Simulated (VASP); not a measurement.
Input of a VASP 6.6.1 run:

File INCAR:

```
SYSTEM = GaF
PREC     = Accurate       ! precision mode
ENCUT    = 520            ! plane-wave cutoff, eV
EDIFF    = 1E-6           ! SCF threshold, eV
ISMEAR   = -1             ! smearing method
SIGMA    = 0.05           ! smearing width, eV
LREAL    = .False.        ! projectors in reciprocal space
LASPH    = .True.         ! aspherical terms in the spheres
NELM     = 100            ! most SCF steps
ALGO     = Normal         ! electronic algorithm
ISIF     = 2              ! what is computed and relaxed
LWAVE    = .False.        ! write WAVECAR
LCHARG   = .False.        ! write CHGCAR
METAGGA  = R2SCAN         ! meta-GGA
LMIXTAU  = .True.       
NBANDS   = 17             ! bands
```

The input KPOINTS:

```
Automatic mesh
0
Gamma
  9 9 9
  0 0 0
```

File POSCAR:

```
GaF
1.0
    0.0000000000      2.5769602800      2.5769602800
    2.5769602800      0.0000000000      2.5769602800
    2.5769602800      2.5769602800      0.0000000000
Ga F
1 1
Direct
    0.2500000000      0.2500000000      0.2500000000
    0.0000000000      0.0000000000      0.0000000000
```

KPOINTS_OPT

```
path GXWKGLUWLK,UX
15
line-mode
reciprocal
 0.0000000000  0.0000000000  0.0000000000  G
 0.5000000000  0.0000000000  0.5000000000  X

 0.5000000000  0.0000000000  0.5000000000  X
 0.5000000000  0.2500000000  0.7500000000  W

 0.5000000000  0.2500000000  0.7500000000  W
 0.3750000000  0.3750000000  0.7500000000  K

 0.3750000000  0.3750000000  0.7500000000  K
 0.0000000000  0.0000000000  0.0000000000  G

 0.0000000000  0.0000000000  0.0000000000  G
 0.5000000000  0.5000000000  0.5000000000  L

 0.5000000000  0.5000000000  0.5000000000  L
 0.6250000000  0.2500000000  0.6250000000  U

 0.6250000000  0.2500000000  0.6250000000  U
 0.5000000000  0.2500000000  0.7500000000  W

 0.5000000000  0.2500000000  0.7500000000  W
 0.5000000000  0.5000000000  0.5000000000  L

 0.5000000000  0.5000000000  0.5000000000  L
 0.3750000000  0.3750000000  0.7500000000  K

 0.6250000000  0.2500000000  0.6250000000  U
 0.5000000000  0.0000000000  0.5000000000  X
```

Potentials or basis: VASP PAW PBE potentials, release 64 (Ga_d, F).

Run with:

```sh
$ cat potpaw_PBE.64/Ga_d/POTCAR potpaw_PBE.64/F/POTCAR > POTCAR
$ mpirun -np 1 vasp_std > vasp.out
```

(1) What does it give for the pressure?

(2) Predict the band gap on the k mesh.

(3) What does it give for the band gap along the path?

Results:

(1) 12.4 GPa.

(2) 1.15 eV, direct.

(3) 0.93 eV, direct.

Caveat: the PAW data sets were made with another functional, which shifts forces and pressure a little; the mesh misses the band edges, which the band path finds closer together.

The r2SCAN band structure behind this (2 atoms in its input) took 2.9 min of wall time on one MPI rank of Intel Xeon Platinum 8559C (Emerald Rapids). The host was shared, so the time is rough.
